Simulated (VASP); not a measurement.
VASP runs on SiSe₂ (space group Ibam) share one base input (PBE GGA, plane waves, VASP's PBE PAW potentials (set 64)) and change the settings named in each case.

**KPOINTS**
```
Automatic mesh
0
Gamma
3 3 3
0 0 0
```

**INCAR**
```
SYSTEM = SiSe2
PREC = Accurate
ENCUT = 300
EDIFF = 1E-6
NELM = 100
ALGO = Normal
LREAL = .FALSE.
LASPH = .TRUE.
ISMEAR = 0
SIGMA = 0.01
GGA = PE
LMAXMIX = 4
LWAVE = .FALSE.
LCHARG = .FALSE.
ISIF = 2
```

File POSCAR:
```
SiSe2
9.543090
 -0.3533514826   0.5000000000   0.3106915056
  0.3533514826  -0.5000000000   0.3106915056
  0.3533514826   0.5000000000  -0.3106915056
Si Se
2 4
Cart
 -0.0000000000   0.0000000000   0.4660372584
  0.0000000000   0.0000000000   0.1553457528
  0.1337576702  -0.1263600000   0.3106915056
  0.2195938124   0.6263600000   0.0000000000
  0.1337576702   0.1263600000  -0.0000000000
  0.2195938124   0.3736400000   0.3106915056
```

POTCAR, in this order: Si Se (PBE.64 set). Program: vasp_std.

| change | E(σ→0) (eV/atom) | pressure (GPa) |
|---|---|---|
| base run | -4.5898 | 0.60 |
| GGA removed, POTCAR Si Se (LDA.64 set) | -5.0982 | ? |
| GGA_COMPAT = .FALSE., LNONCOLLINEAR = .TRUE., LSORBIT = .TRUE., MAGMOM = 0.0 0.0 0.0 0.0 0.0 0.0 0.0 0.0 0.0 0.0 0.0 0.0 0.0 0.0 0.0 0.0 0.0 0.0, program vasp_ncl | -4.6025 | ? |
| KPOINTS 6×6×6 Γ-centred mesh | -4.5891 | 0.62 |

**Question.** Complete the blanks.

**Answer.** 
- GGA_COMPAT = .FALSE., LNONCOLLINEAR = .TRUE., LSORBIT = .TRUE., MAGMOM = 0.0 0.0 0.0 0.0 0.0 0.0 0.0 0.0 0.0 0.0 0.0 0.0 0.0 0.0 0.0 0.0 0.0 0.0, program vasp_ncl, pressure (GPa): 0.64
- GGA removed, POTCAR Si Se (LDA.64 set), pressure (GPa): -1.99

Energies of different potentials or functionals have different zeros.

Left out are runs that ran out of time, are held back, or changed the cell or the kind of run, fixed moments of cells without a moment, rows past the twelfth, gaps on odd meshes, pressures of charged cells and columns that move by less than the noise.

The structure comes from a computed database's SiSe2 entry; how it stands against other phases isn't given here. The cell was not relaxed at this level, its lattice was scaled by up to 2.5 %.
